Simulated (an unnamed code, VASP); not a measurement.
MgSc2C2: VASP beside the unnamed code

File INCAR:

```
PREC = Accurate
ENCUT = 600
EDIFF = 1E-7
ISMEAR = 0
SIGMA = 0.1
LREAL = False
LASPH = True
NELM = 100
ALGO = Normal
ISIF = 3
LWAVE = False
LCHARG = False
GGA = PE
IBRION = 2
NSW = 90
EDIFFG = -0.04
```

KPOINTS

```
Automatic mesh
0
Gamma
  6 6 4
```

File POSCAR:

```
MgSc2C2
1.0
    3.7863352800      0.0000000000      0.0000000000
   -1.8931676400      3.2790625400      0.0000000000
    0.0000000000      0.0000000000      7.4040821000
Mg Sc C
1 2 2
Direct
    0.6666666700      0.3333333300      0.0000000000
    0.0000000000      0.0000000000      0.7055339800
    0.0000000000      0.0000000000      0.2944660200
    0.6666666700      0.3333333300      0.5000000000
    0.3333333300      0.6666666700      0.0000000000
```

Input for the unnamed code:

```yaml
crystal:
  lattice:
    - [3.78633528, 0.0, 0.0]
    - [-1.89316764, 3.27906254, 0.0]
    - [0.0, 0.0, 7.4040821]
  atoms:
    - { symbol: Mg, position: [0.66666667, 0.33333333, 0.0] }
    - { symbol: Sc, position: [0.0, 0.0, 0.70553398] }
    - { symbol: Sc, position: [0.0, 0.0, 0.29446602] }
    - { symbol: C, position: [0.66666667, 0.33333333, 0.5] }
    - { symbol: C, position: [0.33333333, 0.66666667, 0.0] }
basis:
  ecutwfc: 420
kpoints:
  mp_grid: { grid: [6, 6, 4] }
hamiltonian:
  xc: pbe
scf:
  occupations: { method: gaussian, width: 0.1 }
  lower_state_search: "off"
output:
  forces: true
  stress: true
  eigenvalues: true
relax:
  adjacent_minimum: "off"
  f_tol: 0.04
  max_steps: 70
  cell: { stress_tol: 0.4 }
```

Change from the starting cell: species swapped into the Sr2ZnAs2 type (P-6m2, No. 187).

Alike in both runs: task relaxation of cell and atoms; functional PBE; k mesh 6 × 6 × 4; occupations gaussian, width 0.1 eV; no spin polarisation.

|  | VASP | unnamed code |
| --- | --- | --- |
| version | VASP 6.6.1 | unnamed code |
| potentials or method | VASP PAW PBE potentials, release 64 (Mg, Sc_sv, C) | scalar-relativistic, plane waves, PAW |
| plane-wave cutoff (eV) | 600 | 420 |
| valence electrons in the cell | 32 | 40 |

|  | VASP | unnamed code | unnamed code less VASP |
| --- | --- | --- | --- |
| gap on the k mesh at the Fermi level, each at its own relaxed structure (eV) | none | none | - |
| relaxed volume (Å³/atom) | 13.91 | 13.92 | +0.013 |
| relaxed cell length with the largest relative difference (Å) | 6.393 | 6.405 | +0.0118 |
| energy change over the relaxation (meV/atom) | -328 | -332 | -4.1 |

A gap of «none» marks a metal or a gap that the smearing closes. The two sets of potentials don't hold the same shells in valence.

Caveats: the volume moved by over 15 % (VASP).

Run times:

|  | VASP | unnamed code |
| --- | --- | --- |
| wall time | not given | 54 s |
| run on | 1 core | 1 thread |
| processor | Intel Xeon 6975P-C (Granite Rapids) | Arm Neoverse N1 |
| launch command | `mpirun -np 1 vasp_std > vasp.out` | `dft run input.yaml --threads 1 --pin off --max-ram 2560MiB --backend cpu --events-out ev --progress --plain --runs-dir out` |

Each time is that of a single run on a shared host, so it is rough. The unnamed code's time covers its whole relaxation, of 6 steps. The unnamed code was a development build. These times show the scale of the cost.
